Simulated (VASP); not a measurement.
An input for Quantum ESPRESSO's pw.x (written as the equivalent of a VASP run, and not itself run):

```
&CONTROL
  calculation = 'scf'
  pseudo_dir = './pseudo'
  outdir = './out'
  tprnfor = .true.
  tstress = .true.
/
&SYSTEM
  ibrav = 0
  nat = 3
  ntyp = 2
  ecutwfc = 84
  occupations = 'smearing'
  smearing = 'fermi-dirac'
  degauss = 0.000735
  input_dft = 'pbesol'
/
&ELECTRONS
  conv_thr = 7.3e-08
  electron_maxstep = 100
/
ATOMIC_SPECIES
  Mg 24.305 Mg.upf
  Cl 35.450 Cl.upf
CELL_PARAMETERS angstrom
     3.6323140    0.0000000    0.0000000
    -1.8161570    3.1456760    0.0000000
     0.0000000    0.0000000    5.9375110
ATOMIC_POSITIONS crystal
  Mg   0.0000000  0.0000000  0.0000000
  Cl   0.3333330  0.6666670  0.2289900
  Cl   0.6666670  0.3333330  0.7710100
K_POINTS automatic
  5 5 3 0 0 0
```

Translate this input to VASP (INCAR, KPOINTS, POSCAR, choice of POTCAR).

One answer among several that fit: 
POSCAR:
```
MgCl2
1.0
  3.6323140000   0.0000000000   0.0000000000
 -1.8161570000   3.1456760000   0.0000000000
  0.0000000000   0.0000000000   5.9375110000
Mg Cl
1 2
Cartesian
  0.0000000000   0.0000000000   0.0000000000
 -0.0000018162   2.0971183819   1.3596306439
  1.8161588162   1.0485576181   4.5778803561
```

### INCAR
```
# general
SYSTEM = MgCl2
PREC   = Accurate
ENCUT  = 300
LREAL  = F
LASPH  = T

# electronic loop
EDIFF  = 1E-6
NELM   = 100
ALGO   = Normal

# smearing
ISMEAR = -1
SIGMA  = 0.01

# functional
GGA    = PS

# ions
ISIF   = 2

# output
LWAVE  = F
LCHARG = F
```

**KPOINTS**
```
Automatic mesh
0
Gamma
  5 5 3
```

POTCAR, in this order: Mg Cl (PBE.64 set). Program: vasp_std.

What does not carry over: the potentials are each code's own (VASP's PAW set, PseudoDojo norm-conserving files in pw.x), so ENCUT and ecutwfc are chosen apart and not converted; conv_thr bounds pw.x's estimated SCF error, while EDIFF bounds the energy change between steps.

The structure comes from a computed database's MgCl2 entry (P-3m1); how it stands against other phases isn't given here. The cell was not relaxed at this level.
